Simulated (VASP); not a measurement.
Computed with PBE GGA with D4 dispersion, VASP's PBE PAW potentials (set 64) (plane waves; VASP).

Input for VASP

### POSCAR
```
Mg2Si
1.0
  0.0000000000   3.1456761991   3.1456761991
  3.1456761991   0.0000000000   3.1456761991
  3.1456761991   3.1456761991   0.0000000000
Mg Si
2 1
Cart
  1.5728380995   1.5728380995   1.5728380995
  4.7185142986   4.7185142986   4.7185142986
  3.1456761991   3.1456761991   6.2913523982
```

**INCAR**
```
# general
SYSTEM = Mg2Si
PREC   = Accurate
ENCUT  = 520
LREAL  = .FALSE.
LASPH  = .TRUE.

# electronic loop
EDIFF  = 1E-6
NELM   = 100
ALGO   = Normal

# smearing
ISMEAR = 0
SIGMA  = 0.05

# functional
GGA    = PE
IVDW   = 13

# ions
IBRION = 2
NSW    = 60
ISIF   = 3
EDIFFG = -0.02

# output
LWAVE  = .FALSE.
LCHARG = .FALSE.
```

### KPOINTS
```
Automatic mesh
0
Gamma
6 6 6
0 0 0
```

POTCAR, in this order: Mg Si (PBE.64 set). Program: vasp_std.

**Question.** Estimate the energy per atom (σ→0), dispersion energy, band gap (on the k-mesh).

**Answer.** 
```
Quantity                          Result
------------------------  --------------
energy per atom (σ→0)     -3.180 eV/atom
dispersion energy              -0.655 eV
band gap (on the k-mesh)         0.17 eV
```

**OSZICAR**
```
...
DAV:   7    -0.888414319005E+01    0.71638E-01   -0.41001E-01   312   0.289E+00    0.939E-01
DAV:   8    -0.888411092437E+01    0.32266E-04   -0.10735E-02   272   0.770E-01    0.229E-01
DAV:   9    -0.888410717917E+01    0.37452E-05   -0.15153E-04   352   0.944E-02    0.160E-01
DAV:  10    -0.888418718895E+01   -0.80010E-04   -0.19055E-04   280   0.816E-02    0.694E-02
DAV:  11    -0.888418165243E+01    0.55365E-05   -0.84803E-06   304   0.156E-02    0.351E-02
DAV:  12    -0.888418011596E+01    0.15365E-05   -0.10608E-05   272   0.156E-02    0.452E-03
DAV:  13    -0.888418021063E+01   -0.94668E-07   -0.33553E-07   168   0.381E-03
   1 F= -.95389218E+01 E0= -.95388970E+01  d E =-.953892E+01
```

The compound is Mg2Si in the antifluorite structure. It was relaxed first. The start is the result of an earlier pass.
